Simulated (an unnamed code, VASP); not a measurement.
# Cross-check of SnTe (honeycomb SnTe monolayer) between VASP and the unnamed code, part 2 of 2

One calculation is typed for both programs; each brings its own data sets. How far apart do they land? Of the first pair: The structure shown is the start of the unnamed-code relaxation below; VASP solves that cell, so the two are compared at the walk's first step.

VASP 6.6.1 and the unnamed code.

So far: The starting structure; the unnamed code: relaxation, PBE; VASP: single point, PBE, start cell, pair 1.

## Step 3: VASP: single point, PBE, start cell, pair 1 (continued)

Level of this step: PBE; plane waves and PAW (Te, Sn_d) (VASP).

Numbers of over 12 decimals in the logs are rounded to 6 here.

Parts of OUTCAR (step 3):

```text
ion  position               nearest neighbor table
   1  0.667  0.333  0.258-   2 2.95   2 2.95   2 2.95
   2  0.333  0.667  0.320-   1 2.95   1 2.95   1 2.95

  LATTYP: Found a hexagonal cell.
 ALAT       =     4.1800000000
 C/A-ratio  =     6.5023923445

 Subroutine GETGRP returns: Found  6 space group operations
 (whereof  6 operations were pure point group operations)

The static configuration has the point symmetry C_3v.

 Found     12 irreducible k-points:

   k-points           NKPTS =     12   k-points in BZ     NKDIM =     12   number of bands    NBANDS=     16

   dimension x,y,z NGX =    28 NGY =   28 NGZ =  180
   dimension x,y,z NGXF=    56 NGYF=   56 NGZF=  360

   ENCUT  =  400.0 eV  29.40 Ry    5.42 a.u.   6.82  6.82 44.32*2*pi/ulx,y,z

   NELECT =      20.0000    total number of electrons

 k-points in reciprocal lattice and weights: Automatic mesh
   0.00000000  0.00000000  0.00000000       0.012
   0.11111111 -0.00000000  0.00000000       0.074
   0.22222222  0.00000000  0.00000000       0.074
   0.33333333  0.00000000  0.00000000       0.074
   0.44444444  0.00000000  0.00000000       0.074
   0.11111111  0.11111111  0.00000000       0.074
   0.22222222  0.11111111  0.00000000       0.148
   0.33333333  0.11111111  0.00000000       0.148
   0.44444444  0.11111111  0.00000000       0.074
   0.22222222  0.22222222  0.00000000       0.074
   0.33333333  0.22222222  0.00000000       0.148
   0.33333333  0.33333333  0.00000000       0.025

 dipolmoment           0.000000      0.000000     -0.046110 electrons x Angstroem

 average (electrostatic) potential at core
       1 -97.0971       2-109.8335

 E-fermi :  -2.6602

 k-point     1 :       0.0000    0.0000    0.0000
  band No.  band energies     occupation
    ...
      6     -14.7010      2.00000
      7      -9.0923      2.00000
      8      -3.8562      2.00000
      9      -3.5917      2.00000
     10      -3.5917      2.00000
     11      -1.4934      0.00000
     12       0.1211      0.00000
     13       0.1211      0.00000
     14       1.0863      0.00000
     15       1.5133      0.00000
    ...

 k-point     2 :       0.1111   -0.0000    0.0000
  band No.  band energies     occupation
    ...
      6     -14.6007      2.00000
      7      -9.0756      2.00000
      8      -4.4350      2.00000
      9      -3.7819      2.00000
     10      -3.7510      2.00000
     11      -1.0487      0.00000
     12      -0.0807      0.00000
     13       0.2827      0.00000
     14       1.2529      0.00000
     15       1.6618      0.00000
    ...

 k-point     3 :       0.2222    0.0000    0.0000
  band No.  band energies     occupation
    ...
      6     -14.3187      2.00000
      7      -9.1061      2.00000
      8      -5.5033      2.00000
      9      -4.1819      2.00000
     10      -3.7307      2.00000
     11      -1.4436      0.00000
     12       0.2723      0.00000
     13       0.5116      0.00000
     14       1.6288      0.00000
     15       2.0185      0.00000
    ...

  Total       -0.0038224     -0.0038224     -0.0126320      0.0000000      0.0000000      0.0000000
  in kB       -0.0148907     -0.0148907     -0.0492094      0.0000000      0.0000000      0.0000000
  external PRESSURE =      -0.0263303 kB  Pullay stress =       0.0000000 kB

  energy-cutoff  :      400.00
  volume of cell :      411.28
      direct lattice vectors                 reciprocal lattice vectors
     4.180000000  0.000000000  0.000000000     0.239234450  0.138122081  0.000000000
    -2.090000000  3.619986000  0.000000000     0.000000000  0.276244162  0.000000000
     0.000000000  0.000000000 27.180000000     0.000000000  0.000000000  0.036791759

 POSITION                                       TOTAL-FORCE (eV/Angst)
 -----------------------------------------------------------------------------------
      2.09000      1.20666      7.00000         0.000000      0.000000     -0.001990
      0.00000      2.41332      8.69000         0.000000     -0.000000      0.001990
 -----------------------------------------------------------------------------------
    total drift:                               -0.000001     -0.000001      0.000363

  FREE ENERGIE OF THE ION-ELECTRON SYSTEM (eV)
  ---------------------------------------------------
  free  energy   TOTEN  =        -7.3143420851 eV

  energy  without entropy=       -7.3143420835  energy(sigma->0) =       -7.31434208

 vacuum level on the upper side and lower side of the slab         1.410         1.961

 total charge
# of ion       s       p       d       tot
------------------------------------------
    1        1.389   1.958   0.023   3.369
    2        1.319   0.851   9.965  12.136
--------------------------------------------------
tot          2.708   2.809   9.988  15.505

[... 3 further parts left out ...]
```

## Step 4: Differences

Known differences besides the potentials themselves: the unnamed code cuts the interaction across the vacuum, VASP repeats the sheet with a dipole correction (LDIPOL); the data sets hold 30 valence electrons in the unnamed code (on its default PAW (the set named soft_2) files) and 20 in VASP; the cutoff is 420 eV in the unnamed code and 400 eV in VASP. Total energies have different zeros and are not compared.

The largest component of a force difference here is 30 meV/Å. Where the cell holds vacuum, a pressure given here is an average over it and none of the material.

## Step 5: What the set-up changes

Further runs change the set-up of one program: the unnamed code's method, potentials or start, or VASP's data sets, cutoff or form of LDA. The table gives that difference for each run.

```tsv
run	r.m.s. force difference (meV/Å)
as above	17
VASP with the data sets Te and Sn_sv_GW and a cutoff of 520 eV	9.5
```

## Step 6: unnamed code: relaxation, PBE

This run makes the geometry at which the two programs are then compared.

The structure compared here is the end of the unnamed-code relaxation.

This is the run of step 2 again, met here at its other cell.

## Step 7: VASP: single point, PBE, relaxed cell, pair 2

The same cell, functional, mesh and smearing now go to VASP, with its own data sets.

INCAR reads:

```
SYSTEM = SnTe
PREC = Accurate
ENCUT = 400
EDIFF = 1E-06
NELM = 120
ISMEAR = -1
SIGMA = 0.05
LREAL = .FALSE.
ALGO = Normal
GGA = PE
NBANDS = 16
LORBIT = 11
LWAVE = .FALSE.
LCHARG = .FALSE.
ISIF = 2
LDIPOL = .TRUE.
IDIPOL = 3
DIPOL = 0.5 0.5 0.289
LVHAR = .TRUE.
LASPH = .TRUE.
GGA_COMPAT = .FALSE.
EFERMI = MIDGAP
NELMDL = -8
```

POSCAR reads:

```
SnTe
1.0
    4.1820383507      0.0000000000      0.0000000000
   -2.0910191753      3.6217514513      0.0000000000
    0.0000000000      0.0000000000     27.1799999996
Te Sn
1 1
Direct
    0.6666666667      0.3333333333      0.2576322138
    0.3333333334      0.6666666666      0.3196304794
```

KPOINTS reads:

```
Automatic mesh
0
Gamma
9 9 1
0 0 0
```

The projector-augmented-wave data sets are Te and Sn_d (PBE family, release 64).

Launch:

```sh
> mpirun -np 1 vasp_std
```

The log of the run:

```text
[... set-up lines as in an earlier step ...]
 entering main loop
       N       E                     dE             d eps       ncg     rms          rms(c)
DAV:   1     0.978245699294E+02    0.97825E+02   -0.73280E+03   480   0.723E+02
DAV:   2     0.957894173712E+00   -0.96867E+02   -0.95357E+02   496   0.189E+02
DAV:   3    -0.717773209281E+01   -0.81356E+01   -0.81179E+01   504   0.614E+01
DAV:   4    -0.740650906525E+01   -0.22878E+00   -0.22875E+00   576   0.122E+01
[...]
DAV:  23    -0.731428315940E+01   -0.29219E-05   -0.42498E-08   384   0.606E-04    0.330E-04
DAV:  24    -0.731428515046E+01   -0.19911E-05   -0.49104E-08   376   0.645E-04    0.520E-04
DAV:  25    -0.731428575377E+01   -0.60331E-06   -0.10395E-08   368   0.503E-04
   1 F= -.73142858E+01 E0= -.73142858E+01  d E =-.150338E-08
```

Parts of OUTCAR (step 7):

```text
  Total        0.0095316      0.0095316      0.0379383      0.0000000      0.0000000      0.0000000
  in kB        0.0370954      0.0370954      0.1476495      0.0000000      0.0000000      0.0000000
  external PRESSURE =       0.0739467 kB  Pullay stress =       0.0000000 kB

 POSITION                                       TOTAL-FORCE (eV/Angst)
 -----------------------------------------------------------------------------------
      2.09102      1.20725      7.00244         0.000000      0.000000     -0.031952
      0.00000      2.41450      8.68756        -0.000000      0.000000      0.031952
 -----------------------------------------------------------------------------------
    total drift:                               -0.000001      0.000001      0.000195

  FREE ENERGIE OF THE ION-ELECTRON SYSTEM (eV)
  ---------------------------------------------------
  free  energy   TOTEN  =        -7.3142857538 eV

  energy  without entropy=       -7.3142857523  energy(sigma->0) =       -7.31428575

[... 1 part as in an earlier step ...]

[... 2 further parts left out ...]
[key lines of the parts left out:]
E-fermi :  -2.6658
```

## Step 8: Comparison

What differs besides the data sets and the points named for the pairs above, as far as they apply: the data sets hold 30 valence electrons in the unnamed code (on its default PAW (the set named soft_2) files) and 20 in VASP. Total energies have different zeros and are not compared.

Compared:

```tsv
quantity	unnamed code	VASP	difference
gap on the k mesh (eV)	1.906	1.904	+0.001
```

The largest component of a force difference here is 30 meV/Å. A gap on the mesh is an upper bound, since the band edges may lie between its points. Where the cell holds vacuum, a pressure given here is an average over it and none of the material.

## Step 9: What came out

```yaml
r_m_s_force_difference_single_point_pbe_start_cell_pair_1: 17 meV/Å
r_m_s_force_difference_single_point_pbe_relaxed_cell_pair_2: 18 meV/Å
```

In words: The r.m.s. force difference is 18 meV/Å (single point, PBE, relaxed cell, pair 2), beyond the 12 meV/Å picked in this series as the mark of a large difference. The data sets hold unlike numbers of valence electrons (30 in the unnamed code and 20 in VASP), so part of the differences may come from the potentials. Single point, PBE, start cell, pair 1, VASP with the data sets Te and Sn_sv_GW and a cutoff of 520 eV: r.m.s. force difference goes from 17 to 9.5 meV/Å. What causes the difference of the single point, PBE, relaxed cell, pair 2 pair stays open here. Such differences can come from data sets, numerical settings and the points named under the comparisons, not from the functional's error against experiment.

[Lines on the potential files, build, host, timing and source positions are cut from VASP's logs without a mark.]

[Logs are printed without paths, hosts, clocks, repeated set-up lines and the standing remarks that a program may print on its own settings, such as how far it seeks lower states.]

[Hosts, paths, dates, database ids (printed as entryN), source tags and the programs' standing remarks are cut or masked in the printed files.]

[VASP runs that did not converge can be left out without a line of their own.]
